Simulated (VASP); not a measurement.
Output of a VASP run:

### OSZICAR
```
       N       E                     dE             d eps       ncg     rms          rms(c)
DAV:   1     0.349254222209E+03    0.34925E+03   -0.19668E+04  3980   0.255E+03
DAV:   2     0.168438990776E+02   -0.33241E+03   -0.32347E+03  3904   0.431E+02
DAV:   3    -0.160428748596E+02   -0.32887E+02   -0.31401E+02  5138   0.172E+02
DAV:   4    -0.171481184862E+02   -0.11052E+01   -0.10968E+01  5396   0.340E+01
DAV:   5    -0.171643538246E+02   -0.16235E-01   -0.16169E-01  5700   0.322E+00    0.149E+01
DAV:   6    -0.158028343179E+02    0.13615E+01   -0.27603E+01  4470   0.117E+02    0.760E+00
DAV:   7    -0.145962102808E+02    0.12066E+01   -0.71192E+00  4694   0.873E+01    0.450E+00
DAV:   8    -0.146026350150E+02   -0.64247E-02   -0.49609E-01  5168   0.785E+00    0.314E+00
DAV:   9    -0.146133449690E+02   -0.10710E-01   -0.36377E-01  6320   0.182E+01    0.191E+00
DAV:  10    -0.145819951838E+02    0.31350E-01   -0.91046E-02  6004   0.125E+01    0.938E-01
DAV:  11    -0.145764532927E+02    0.55419E-02   -0.57923E-02  6014   0.510E+00    0.322E-01
DAV:  12    -0.145763824682E+02    0.70825E-04   -0.46313E-03  5900   0.126E+00    0.532E-02
DAV:  13    -0.145763558337E+02    0.26634E-04   -0.25665E-04  5854   0.199E-01    0.123E-02
DAV:  14    -0.145763557892E+02    0.44503E-07   -0.24768E-05  5600   0.762E-02    0.593E-03
DAV:  15    -0.145763556170E+02    0.17219E-06   -0.17931E-06  5018   0.408E-02    0.139E-03
DAV:  16    -0.145763554244E+02    0.19264E-06   -0.11119E-07  2532   0.616E-03    0.592E-04
DAV:  17    -0.145763554184E+02    0.59308E-08   -0.27027E-08  2156   0.493E-03
   1 F= -.14576355E+02 E0= -.14576267E+02  d E =-.264470E-03
```

File OUTCAR:
```
------------------------ aborting loop because EDIFF is reached ----------------------------------------
  FORCE on cell =-STRESS in cart. coord.  units (eV):
  Direction    XX          YY          ZZ          XY          YZ          ZX
  --------------------------------------------------------------------------------------
  Total       -0.7622213     -0.7622213     -0.5681656      0.0000000      0.0000000      0.0000000
  in kB      -22.2093907    -22.2093907    -16.5550500      0.0000000      0.0000000      0.0000000
  external PRESSURE =     -20.3246105 kB  Pullay stress =       0.0000000 kB
  volume of cell :       54.99
      direct lattice vectors                 reciprocal lattice vectors
     3.815271652  0.000000000  0.000000000     0.262104534  0.000000000  0.000000000
     0.000000000  3.815271652  0.000000000     0.000000000  0.262104534  0.000000000
     0.000000000  0.000000000  3.777496685     0.000000000  0.000000000  0.264725580
  FREE ENERGIE OF THE ION-ELECTRON SYSTEM (eV)
  ---------------------------------------------------
  free  energy   TOTEN  =       -14.5763554184 eV

  energy  without entropy=      -14.5760909483  energy(sigma->0) =      -14.57626726
```
(Selected blocks of OUTCAR.)

**POSCAR**
```
Cu3Au
1
    3.8152716518     0.0000000000     0.0000000000
    0.0000000000     3.8152716518     0.0000000000
    0.0000000000     0.0000000000     3.7774966849
Cu Au
3 1
Direct
  0.0000000000   0.5000000000   0.5000000000
  0.5000000000   0.0000000000   0.5000000000
  0.5000000000   0.5000000000   0.0000000000
  0.0000000000   0.0000000000   0.0000000000
```

Reconstruct the remaining input files.

One answer among several that fit: the input of the run itself, PBE GGA, plane waves, VASP's PBE PAW potentials (set 64).

**INCAR**
```
SYSTEM = Cu3Au
PREC = Accurate
ENCUT = 480
EDIFF = 1E-7
NELM = 100
ALGO = Normal
LREAL = .FALSE.
LASPH = .TRUE.
ISMEAR = 1
SIGMA = 0.1
GGA = PE
LMAXMIX = 6
LWAVE = .FALSE.
LCHARG = .FALSE.
ISIF = 2
```

**KPOINTS**
```
Automatic mesh
0
Gamma
8 8 8
0 0 0
```

POTCAR, in this order: Cu Au (PBE.64 set). Program: vasp_std.

The compound is Cu3Au in the L1_2 structure. This cell was strained or had an atom moved on purpose.
